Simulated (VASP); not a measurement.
# How much does the functional matter? Screened Coulomb integrals of an active space by constrained RPA, molecules with nitrogen

VASP 6.6.1; each system has one starting cell and one k mesh. ENCUT: 420 eV. Target states: HOMO and LUMO; Empty bands asked for: 120; Cutoff of the response function (eV): 90.

LDA runs on LDA potentials, the others on PBE ones.

Screened Coulomb integral, mean over all pairs of target states (eV):

| Functional | GeNH₃ ([NH2][GeH]) | BCNH₂ (BC#N) | CNH₂I (N=CI) |
|---|---|---|---|
| LDA | 6.85 | 7.68 | 6.24 |
| PBE | 6.85 | 7.70 | 6.24 |
| HSE06 | 7.11 | 7.82 | 6.43 |
| PBE0 | 7.31 | 7.93 | 6.59 |
| r2SCAN | 7.12 | 7.86 | 6.48 |

HSE06 above PBE for every system; PBE0 above PBE for every system; r2SCAN above PBE for every system.

Bare Coulomb integral, mean over all pairs (eV):

| Functional | GeNH₃ ([NH2][GeH]) | BCNH₂ (BC#N) | CNH₂I (N=CI) |
|---|---|---|---|
| LDA | 9.17 | 9.62 | 8.65 |
| PBE | 9.17 | 9.63 | 8.64 |
| HSE06 | 9.12 | 9.52 | 8.47 |
| PBE0 | 9.11 | 9.52 | 8.43 |
| r2SCAN | 9.27 | 9.67 | 8.71 |

HSE06 below PBE for every system; PBE0 below PBE for every system; r2SCAN above PBE for every system.

Limits: the molecule sits in a small periodic box, whose images bear on all the integrals, and no larger one was tried.

## Input for GeNH₃ ([NH2][GeH]) under PBE0

INCAR.step1:
```
SYSTEM = GeH3N
ENCUT    = 420            ! plane-wave cutoff, eV
PREC     = Accurate       ! precision mode
ISMEAR   = -1             ! smearing method
SIGMA    = 0.02           ! smearing width, eV
LASPH    = .True.         ! aspherical terms in the spheres
EDIFF    = 1E-7           ! SCF threshold, eV
GGA      = PE             ! functional
LHFCALC  = .True.         ! exact exchange
AEXX     = 0.25           ! exact-exchange fraction
ALGO     = Normal         ! electronic algorithm
NELM     = 150            ! most SCF steps
LWAVE    = .True.         ! write WAVECAR
LCHARG   = .False.        ! write CHGCAR
```

INCAR.step2, as INCAR.step1 but for:
```
- ALGO = Normal
- NELM = 150
+ ALGO = Exact
+ NELM = 1
+ NBANDS = 131
+ LOPTICS = .True.
```

INCAR.step3:
```
SYSTEM = GeH3N
ENCUT    = 420            ! plane-wave cutoff, eV
PREC     = Accurate       ! precision mode
ISMEAR   = -1             ! smearing method
SIGMA    = 0.02           ! smearing width, eV
LASPH    = .True.         ! aspherical terms in the spheres
GGA      = PE             ! functional
LHFCALC  = .True.         ! exact exchange
AEXX     = 0.25           ! exact-exchange fraction
ALGO     = CRPA           ! electronic algorithm
NBANDS   = 132            ! bands
ENCUTGW  = 90             ! cutoff of the response function
PRECFOCK = Fast         
LOCALIZED_BASIS= BLOCH        
LWAVE    = .False.        ! write WAVECAR
LCHARG   = .False.        ! write CHGCAR
NCRPA_BANDS= 11 12        
NTARGET_STATES= 11 12         
```

KPOINTS:
```
k-points
0
Gamma
  1 1 1
```

POSCAR:
```
GeH3N
1.0
    6.9700000000      0.0000000000      0.0000000000
    0.0000000000      8.3000000000      0.0000000000
    0.0000000000      0.0000000000      5.9800000000
N Ge H
1 1 3
Direct
    0.4876614100      0.4096626500      0.5201337800
    0.6415925400      0.5850361400      0.5472909700
    0.5256384400      0.3012530200      0.5816555200
    0.3584074600      0.4075060300      0.4448996700
    0.4925107500      0.6987469800      0.4183444800
```

Commands (each step's output is kept before the next begins):
```
cat potpaw_PBE.64/N_GW/POTCAR potpaw_PBE.64/Ge_d_GW/POTCAR potpaw_PBE.64/H_GW/POTCAR > POTCAR
cp INCAR.step1 INCAR
mpirun -np 4 vasp_std > vasp.out
cp INCAR.step2 INCAR
mpirun -np 4 vasp_std > vasp.out
cp INCAR.step3 INCAR
mpirun -np 4 vasp_std > vasp.out
```

Run times: 15 timed runs behind this (inputs of 5 atoms) took 2 to 20 min of wall time each (median 5.4 min), on 4 MPI ranks of Intel Xeon 6975P-C (Granite Rapids) or Intel Xeon Platinum 8488C (Sapphire Rapids). The hosts were shared with other jobs.
